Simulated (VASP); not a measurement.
The input asks for the HSE06 screened hybrid (exact exchange on a k-mesh reduced by 3x3x1) with D3 dispersion (Becke-Johnson damping), VASP's PBE PAW potentials (set 64) (plane waves; VASP 6.6.1).

Input for VASP

POSCAR:
```
Bi2Te3, 1 layers
1.0
  4.3603821491   0.0000000000   0.0000000000
 -2.1801910746   3.7762014546   0.0000000000
  0.0000000000   0.0000000000  23.7329891077
Bi Te
2 3
direct
  0.3333330000   0.6666670000   0.4135175391
  0.0000000000   1.0000000000   0.5864824609
  0.0000000000   0.0000000000   0.3402341657
  0.6666670000   0.3333330000   0.5000000000
  0.3333330000   0.6666670000   0.6597658343
```

**INCAR**
```
SYSTEM = Bi2Te3, 1 layers
PREC = Normal; ENCUT = 400; LREAL = .False.
LASPH = .True.; ISYM = 3; SYMPREC = 1E-4
EDIFF = 1E-5; NELM = 50; NELMIN = 4
ALGO = Normal; LMAXMIX = 4
ISMEAR = 0; SIGMA = 0.05
GGA = PE; IVDW = 12; LHFCALC = .True.
AEXX = 0.25; HFSCREEN = 0.2; PRECFOCK = Fast
ISIF = 0
LWAVE = .False.; LCHARG = .False.; LVHAR = .True.
NKREDX = 3; NKREDY = 3
```

File KPOINTS:
```
kpoints
0
Gamma
  12 12 1
0 0 0
```

POTCAR, in this order: Bi_d Te (PBE.64 set). Program: vasp_std. Read from the step before: WAVECAR.

What VASP printed:

File stdout:
```
 POSCAR found type information on POSCAR BiTe
 POSCAR found :  2 types and       5 ions
 Reading from existing POTCAR
 Reading from existing POTCAR

 -----------------------------------------------------------------------------
|                                                                             |
|     EEEEEEE  RRRRRR   RRRRRR   OOOOOOO  RRRRRR      ###     ###     ###     |
|     E        R     R  R     R  O     O  R     R     ###     ###     ###     |
|     E        R     R  R     R  O     O  R     R     ###     ###     ###     |
|     EEEEE    RRRRRR   RRRRRR   O     O  RRRRRR       #       #       #      |
|     E        R   R    R   R    O     O  R   R                               |
|     E        R    R   R    R   O     O  R    R      ###     ###     ###     |
|     EEEEEEE  R     R  R     R  OOOOOOO  R     R     ###     ###     ###     |
|                                                                             |
|     Unsupported xc functional, please specify VDW_S6, VDW_S8, VDW_A1        |
|     and VDW_A2 in the INCAR file.                                           |
|                                                                             |
|       ---->  I REFUSE TO CONTINUE WITH THIS SICK JOB ... BYE!!! <----       |
|                                                                             |
 -----------------------------------------------------------------------------
```

VASP stops with an error: Unsupported xc functional, please specify VDW_S6, VDW_S8, VDW_A1 and VDW_A2 in the INCAR file. ----> I REFUSE TO CONTINUE WITH THIS SICK JOB ... BYE!!! <----

The input also asks for exact exchange on a reduced mesh (NKREDX, NKREDY), but the run stopped before computing any energy.

The cell is a sheet with vacuum, built from Bi2Te3 (tetradymite).
